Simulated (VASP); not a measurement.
Computed with revPBE GGA, VASP's PBE PAW potentials (set 64) (plane waves; VASP).

A VASP calculation is set up with these files.

### INCAR
```
# general
SYSTEM =PtS2
PREC   =Accurate
ENCUT  =300
LREAL  =.False.
LASPH  =.True.

# electronic loop
EDIFF  =1E-6
NELM   =100
ALGO   =Normal
LMAXMIX=6

# smearing
ISMEAR =-1
SIGMA  =0.5

# functional
GGA    =RE

# ions
ISIF   =2

# output
LWAVE  =.False.
LCHARG =.False.
```

File POSCAR:
```
PtS2
1
    3.4034850000     0.0000000000     0.0000000000
   -1.7017430000     2.9475040000     0.0000000000
    0.0000000000     0.0000000000    16.7926240000
Pt S
1 2
Direct
  0.0000000000   0.0000000000   0.5000000000
  0.3333330000   0.6666670000   0.5831500000
  0.6666670000   0.3333330000   0.4168500000
```

### KPOINTS
```
Automatic mesh
0
Gamma
9 9 1
0 0 0
```

POTCAR, in this order: Pt S (PBE.64 set). Program: vasp_std.

The cell holds a wide vacuum, so values per volume refer to the whole cell.

Q: Estimate the energy per atom (σ→0), largest force.

A: 
| Item | Value |
|---|---|
| energy per atom (σ→0) | -4.659 eV/atom |
| largest force | 0.325 eV/Å |

### OSZICAR
```
...
DAV:  16    -0.144890086262E+02   -0.61630E-05   -0.10018E-06   362   0.848E-03    0.208E-03
DAV:  17    -0.144890141926E+02   -0.55664E-05   -0.55158E-07   370   0.249E-03    0.163E-03
DAV:  18    -0.144890183082E+02   -0.41156E-05   -0.36912E-07   355   0.305E-03    0.124E-03
DAV:  19    -0.144890204820E+02   -0.21738E-05   -0.14709E-07   355   0.145E-03    0.369E-04
DAV:  20    -0.144890218622E+02   -0.13801E-05   -0.53037E-08   327   0.523E-04    0.235E-04
DAV:  21    -0.144890229524E+02   -0.10902E-05   -0.10972E-07   327   0.590E-04    0.252E-04
DAV:  22    -0.144890231385E+02   -0.18607E-06   -0.22414E-08   320   0.316E-04
   1 F= -.14489023E+02 E0= -.13977528E+02  d E =-.102299E+01
```

The cell is a sheet with vacuum, built from a generated structure and not relaxed. The Fermi–Dirac smearing of 0.5 eV is very wide for this semiconductor, whose gap is 1.45 eV here: it partly fills the conduction bands, so the energy (even extrapolated to σ→0) and the force belong to this smearing and aren't converged ground-state values.
